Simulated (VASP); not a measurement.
An input for Quantum ESPRESSO's pw.x (written as the equivalent of a VASP run, and not itself run):

```
&CONTROL
  calculation = 'scf'
  pseudo_dir = './pseudo'
  outdir = './out'
  tprnfor = .true.
  tstress = .true.
/
&SYSTEM
  ibrav = 0
  nat = 3
  ntyp = 2
  ecutwfc = 84
  occupations = 'smearing'
  smearing = 'fermi-dirac'
  degauss = 0.009996
  input_dft = 'pbe'
  noncolin = .true.
  lspinorb = .true.
/
&ELECTRONS
  conv_thr = 7.3e-08
  electron_maxstep = 100
/
ATOMIC_SPECIES
  Mg 24.305 Mg.upf
  Ge 72.630 Ge.upf
CELL_PARAMETERS angstrom
     0.0000000    3.2024450    3.2024450
     3.2024450    0.0000000    3.2024450
     3.2024450    3.2024450    0.0000000
ATOMIC_POSITIONS crystal
  Mg   0.7500000  0.7500000  0.7500000
  Mg   0.2500000  0.2500000  0.2500000
  Ge   0.0000000  0.0000000  0.0000000
K_POINTS automatic
  6 6 6 0 0 0
```

Q: Write the VASP files for the same calculation (PBE+SOC).

A: One answer among several that fit: 
File POSCAR:
```
Mg2Ge
1.0
  0.0000000000   3.2024450000   3.2024450000
  3.2024450000   0.0000000000   3.2024450000
  3.2024450000   3.2024450000   0.0000000000
Mg Ge
2 1
Cart
  4.8036675000   4.8036675000   4.8036675000
  1.6012225000   1.6012225000   1.6012225000
  0.0000000000   0.0000000000   0.0000000000
```

File KPOINTS:
```
Automatic mesh
0
G
  6 6 6
```

### INCAR
```
ALGO  =  Normal
EDIFF  =  1E-6
ENCUT  =  300
GGA  =  PE
GGA_COMPAT  =  .FALSE.
ISIF  =  2
ISMEAR  =  -1
LASPH  =  .TRUE.
LCHARG  =  .FALSE.
LMAXMIX  =  4
LNONCOLLINEAR  =  .TRUE.
LORBIT  =  11
LREAL  =  .FALSE.
LSORBIT  =  .TRUE.
LWAVE  =  .FALSE.
MAGMOM  =  0.0 0.0 0.0 0.0 0.0 0.0 0.0 0.0 0.0
NELM  =  100
PREC  =  Accurate
SIGMA  =  0.136
SYSTEM  =  Mg2Ge
```

POTCAR, in this order: Mg Ge_d (PBE.64 set). Program: vasp_ncl.

What does not carry over: the potentials are each code's own (VASP's PAW set, PseudoDojo norm-conserving files, fully relativistic, in pw.x), so ENCUT and ecutwfc are chosen apart and not converted; conv_thr bounds pw.x's estimated SCF error, while EDIFF bounds the energy change between steps.

The structure comes from a computed database's Mg2Ge entry; how it stands against other phases isn't given here. The cell was not relaxed at this level. The run is one of a series of settings (GGA_COMPAT = .FALSE., LNONCOLLINEAR = .TRUE., LSORBIT = .TRUE., MAGMOM = 0.0 0.0 0.0 0.0 0.0 0.0 0.0 0.0 0.0, program vasp_ncl against the base run), some of them coarse on purpose.
